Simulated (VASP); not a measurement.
**Li(110), as cut: electronic structure**

Aim: model Li(110) by a slab and find how far its highest filled level lies below the vacuum.

Calculated with VASP 6.6.1; r2SCAN; plane waves and PAW (Li).

This is a report of a sequence of runs, with most program output left out.

**1. The starting structure**

The cell holds 7 atoms: 7 Li. Its edges and angles: a = 3.022 Å, b = 3.022 Å, c = 32.807 Å, α = 90.0°, β = 90.0°, γ = 70.5°. Vacuum lies along c.

Coordinates:

```xyz
7
Lattice="2.4678 -1.7450 0.0000 2.4678 1.7450 0.0000 0.0000 0.0000 32.8068" Properties=species:S:1:pos:R:3
Li    0.0000    0.0000    9.0000
Li    2.4678    0.0000   11.4678
Li    0.0000    0.0000   13.9356
Li    2.4678    0.0000   16.4034
Li    0.0000    0.0000   18.8712
Li    2.4678    0.0000   21.3390
Li    0.0000    0.0000   23.8068
```

**2. Vacuum level and density of states**

A static run writes the electrostatic potential without exchange and correlation (LVHAR), which is flat in the vacuum and gives the level to count from. The dipole correction cancels the field that unlike faces would set up across the vacuum.

Input file INCAR:

```
SYSTEM = Li
PREC = Normal
ENCUT = 300
EDIFF = 1E-06
NELM = 120
ISMEAR = -1
SIGMA = 0.1
LREAL = .FALSE.
ALGO = Normal
METAGGA = R2SCAN
LASPH = .TRUE.
NBANDS = 21
LORBIT = 11
LWAVE = .FALSE.
LCHARG = .TRUE.
IDIPOL = 3
LDIPOL = .TRUE.
DIPOL = 0.5 0.5 0.5
LVHAR = .TRUE.
LVACPOTAV = .TRUE.
LELF = .TRUE.
NEDOS = 1500
```

Input file POSCAR:

```
Li
1.0
    2.4678026663     -1.7450000000      0.0000000000
    2.4678026663      1.7450000000      0.0000000000
    0.0000000000      0.0000000000     32.8068159980
Li
7
Direct
    0.0000000000      0.0000000000      0.2743332361
    0.5000000000      0.5000000000      0.3495554908
    0.0000000000      0.0000000000      0.4247777454
    0.5000000000      0.5000000000      0.5000000000
    0.0000000000      0.0000000000      0.5752222546
    0.5000000000      0.5000000000      0.6504445092
    0.0000000000      0.0000000000      0.7256667639
```

Input file KPOINTS:

```
Automatic mesh
0
Gamma
14 14 1
0 0 0
```

Input file KPOINTS_OPT:

```
Line mode
14
Line-mode
Reciprocal
  0.00000000   0.00000000   0.00000000 GAMMA
  0.37500000  -0.37500000   0.00000000 X

  0.37500000  -0.37500000   0.00000000 X
  0.62500000   0.37500000   0.00000000 A1

  0.62500000   0.37500000   0.00000000 A1
  0.50000000   0.50000000   0.00000000 Y

  0.50000000   0.50000000   0.00000000 Y
  0.00000000   0.00000000   0.00000000 GAMMA
```

Potentials, in the order of the species: Li (PBE family, release 64).

Command:

```
$ mpirun -np 2 vasp_std
```

Elapsed: 3.1 min, on 2 MPI ranks of AMD EPYC 9R14 (Zen 4), shared host; peak memory 0.4 GiB; 6.3 min of CPU time.

This run has no spin polarisation. Its electron count is odd, so without a moment it is a metal by construction. The PAW data sets were made with PBE, which is usual practice but a small mismatch for other functionals.

Numbers from this step:

```
electronic cycles                          : 23
electrons                                  : 7
free energy (TOTEN)                        : -15.89 eV
energy at zero smearing                    : -15.83 eV
Fermi energy                               : -1.272 eV
metallic                                   : yes
DOS at the Fermi level                     : 3.450 states/eV/cell
dipole moment                              : 0, 0, 0 e·Å
vacuum levels                              : 1.987, 1.987 eV
work functions of the upper and lower face : 3.259, 3.259 eV
```

Electronic bands along the path, in eV, zero at the Fermi level; # counts the bands kept:

```
          point     #1     #2     #3     #4
              Γ  -3.78  -3.55  -3.14  -2.53
0.46 of the way  -2.54  -2.31  -1.91  -1.30
              X   1.21   1.48   1.97   2.11
0.46 of the way   0.00   0.03   0.10   0.16
             A1   1.21   1.48   1.97   2.11
0.46 of the way   0.63   0.90   1.39   2.11
              Y   0.39   0.67   1.16   1.88
0.46 of the way  -2.29  -2.06  -1.63  -1.01
              Γ  -3.78  -3.55  -3.14  -2.53
```

The density of states has structure finer than the step of the table below, so its rows give means over 0.5 eV, whole bins alone (the curve runs from -4.77 to 7.97 eV). Peaks (eV: height): total 0.71: 4.26, 3.63: 6.18, 6.70: 6.5; Li s -1.79: 0.263, 3.54: 0.434, 6.79: 0.458; Li p 0.75: 0.712, 3.63: 0.682, 4.62: 0.591, 6.75: 0.846.

Means over bins of 0.047 eV. Table of density of states by energy, zero at the Fermi level; means over each step; values in states/eV/cell:

```
energy (eV)   total    Li s    Li p
       -4.5  7.9e-4  1.1e-4       0
       -4.0  0.0859  0.0160  5.9e-4
       -3.5   0.659   0.118  0.0112
       -3.0    1.18   0.195  0.0381
       -2.5    1.54   0.231  0.0761
       -2.0    1.82   0.243   0.121
       -1.5    2.07   0.245   0.171
       -1.0    2.39   0.242   0.239
       -0.5    2.68   0.224   0.315
        0.0    3.32   0.200   0.463
        0.5    3.82   0.140   0.616
        1.0    3.47  0.0938   0.592
        1.5    2.66  0.0496   0.472
        2.0    1.85  0.0259   0.336
        2.5    1.21  0.0126   0.223
        3.0    1.78  0.0724   0.241
        3.5    5.22   0.387   0.541
        4.0    4.76   0.300   0.532
        4.5    4.52   0.207   0.565
        5.0    4.28   0.157   0.523
        5.5    4.01   0.131   0.496
        6.0    4.80   0.201   0.638
        6.5    6.29   0.365   0.800
        7.0    5.61   0.366   0.797
        7.5    5.39   0.298   0.745
```

The planar average of the electrostatic potential oscillates, so the rows of the table below give means over windows of 2.46 Å about each position, cut where the curve ends. Its maxima inside the range that stand out by 2 % of the span (Å: eV): 10.2: 1.82, 12.7: 1.83, 15.1: 1.81, 17.7: 1.81, 20.2: 1.83, 22.6: 1.82. Its minima: 9.0: -3.40, 11.5: -3.09, 13.9: -3.06, 16.4: -3.07, 18.9: -3.06, 21.3: -3.09, 23.8: -3.40.

Zero at the Fermi level. The planar average of the electrostatic potential by height; means over each step:

height (Å), planar average of the electrostatic potential (eV) and a bar from the least value:
```
     1.23       3.26 ##############################
     3.69       3.26 ##############################
     6.15       3.09 #############################
     8.61      -0.55 
    11.07      -0.34 ##
    13.53      -0.32 ##
    15.99      -0.33 ##
    18.45      -0.32 ##
    20.91      -0.34 ##
    23.37      -0.57 
    25.83       2.53 ########################
    28.29       3.25 ##############################
    30.75       3.26 ##############################
```

Density of states in the PAW spheres, an atom over height of the layer and energy from the Fermi level.

Ten even steps from '0' (0.000 states/eV) to '9' (0.114 states/eV), each cell a mean:
```
9889889
8888888
6677766
6666666
5566655
5555555
4444444
3444443
2333332
1322231
0111110
0000000
0000000
0000000
0000000
0000000
0000000
0000000
0000000
0000000
0000000
0000000
```
Columns: height of the layer (Å) from 9 to 23.8; rows upwards: energy from the Fermi level (eV) from -7.9 to 0.5.

Force by atom:

```csv
atom,x (eV/Å),y (eV/Å),z (eV/Å),size
Li1,0.0000,0.0000,0.0815,0.0815
Li2,0.0000,0.0000,-0.0629,0.0629
Li3,0.0000,0.0000,-0.0130,0.0130
Li4,0.0000,0.0000,0.0000,0.0000
Li5,0.0000,0.0000,0.0130,0.0130
Li6,0.0000,0.0000,0.0629,0.0629
Li7,0.0000,0.0000,-0.0815,0.0815
```

ELF in the ca plane at fractional y = 0.000, with atoms of Li within 0.2 Å of it. It is the smooth field of the valence electrons, not physical close to the nuclei.

Ten even steps from '0' (0.00) to '9' (0.74), each cell a mean:
```
73000047888888610001688888774000002221100000
75211368888888741114788887776421234432100000
87645688887788875457888877888877777542100000
88777888877788887778888777889999998642100000
88766788887788886667888877889999987642100000
86422478888888753235788877787644455432100000
74000157888888620002688888775200012321100000
62000047888888510001588888763000001221000000
```
Columns run along c (16.0 Å, from fractional 0.39 to 0.88 of the cell), rows up along a (3.0 Å). Atoms in or near the plane, at fractional coordinates: Li at (0.42, 0.00), Li at (0.58, 0.00), Li at (0.73, 0.00).

Electrostatic potential energy in the ca plane at fractional y = 0.000, with atoms of Li within 0.2 Å of it. With pseudopotentials it is smooth inside the atoms' cores, unlike the true potential.

Values in eV, 5 rows by 16 columns, each cell a mean:
```
 -6 -15  -1   1   1  -6 -15  -1   1   1  -7 -15  -1   2   2   2
  0  -3   1   1   1  -1  -3   1   0   1  -1  -3   0   2   2   2
  1   0   1   0   1   1   0   1   0   1   1  -1   1   2   2   2
 -2  -6   0   1   1  -2  -6   0   1   1  -2  -6   0   2   2   2
 -7 -18  -1   1   1  -8 -18  -1   1   1  -9 -18  -2   1   2   2
```
Columns run along c (16.0 Å, from fractional 0.39 to 0.88 of the cell; values clipped at the 3rd and 97th percentile), rows up along a (3.0 Å). Atoms in or near the plane, at fractional coordinates: Li at (0.42, 0.00), Li at (0.58, 0.00), Li at (0.73, 0.00).

Valence density in the ca plane at fractional y = 0.000, with atoms of Li within 0.2 Å of it. It is the smooth field of the valence electrons, not physical close to the nuclei.

Ten even steps from '0' (0.000 e/Å³) to '9' (0.056 e/Å³), each cell a mean:
```
86444589999998754446899998987433222110000000
87655789999999875567899988998755432110000000
98878899998999988788999988999987643210000000
99888999998999998899999888999998753210000000
99888999998999988889999888999998643210000000
98767889999999886678999988999876543210000000
87544689999999864457899988987544332110000000
86434579999998754346899998886333222110000000
```
Columns run along c (16.0 Å, from fractional 0.39 to 0.88 of the cell), rows up along a (3.0 Å). Atoms in or near the plane, at fractional coordinates: Li at (0.42, 0.00), Li at (0.58, 0.00), Li at (0.73, 0.00).

The map of layer states is cut here 0.5 eV above the Fermi level, so it leaves out the states above that.

The vacuum level lies 3.26 eV above the Fermi level at the upper face; both faces agree, as the slab has next to no dipole.

The program found no field-free point at its default tolerance, but its printed level agrees with the flat part of the planar average.

On this mesh the fine structure of the density of states is sampling noise, and high empty states may be cut by the number of bands.

**3. Putting the energies together**

This step: slab, r2SCAN; plane waves and PAW (VASP 6.6.1).

This step runs nothing: it gathers the runs above.

**4. Slab, other settings**

This step: r2SCAN; plane waves and PAW (Li) (VASP 6.6.1).

The run is repeated with some settings moved, to see what they change.

INCAR: that of step 2 with these lines changed.

```diff
@@ -11,6 +11,7 @@
 LASPH = .TRUE.
-NBANDS = 21
+NBANDS = 10
 LORBIT = 11
 LWAVE = .FALSE.
-LCHARG = .TRUE.
+LCHARG = .FALSE.
+KPAR = 2
 IDIPOL = 3
@@ -20,3 +21 @@
 LVACPOTAV = .TRUE.
-LELF = .TRUE.
-NEDOS = 1500
```

POSCAR is that of step 2.

Input file KPOINTS:

```
Automatic mesh
0
Gamma
6 6 1
0 0 0
```

Command:

```
$ mpirun -np 2 vasp_std
```

Run time: 30 s. Hardware: 2 MPI ranks; peak memory 0.28 GiB; 58 s of CPU time.

Settings moved on purpose: k = [6, 6, 1]. The run ended without an error; the comparison shows what it cost.

Against the run that it repeats, NBANDS also differs.

Side by side:

```csv
quantity,this run,the run it repeats,difference
energy at zero smearing (eV),-15.755,-15.830,0.0755
free energy (TOTEN) (eV),-15.822,-15.886,0.0639
Fermi energy (eV),-1.2978,-1.2718,-0.0260
```

One result that differs is the energy at zero smearing, -15.8 eV against -15.8 eV.

The total energy moves by 10.8 meV an atom.

**5. Outcome**

```
work function of the clean slab : 3.26 eV
```

What this shows: The work function is 3.26 eV at both faces. No atom was relaxed. The cell in the plane was kept as given and was not relaxed here.

[Lines on the potential files, build, host, timing and source positions are cut from VASP's logs without a mark.]

[Logs are printed without paths, hosts, clocks, repeated set-up lines and the standing remarks that a program may print on its own settings, such as how far it seeks lower states.]

[Hosts, paths, dates, database ids (printed as entryN), source tags and the programs' standing remarks are cut or masked in the printed files.]

[Runs that stopped without an error message from VASP are left out.]

[In band tables of VASP the shares of atoms and orbitals are scaled to a sum of 1 inside the atoms' spheres.]
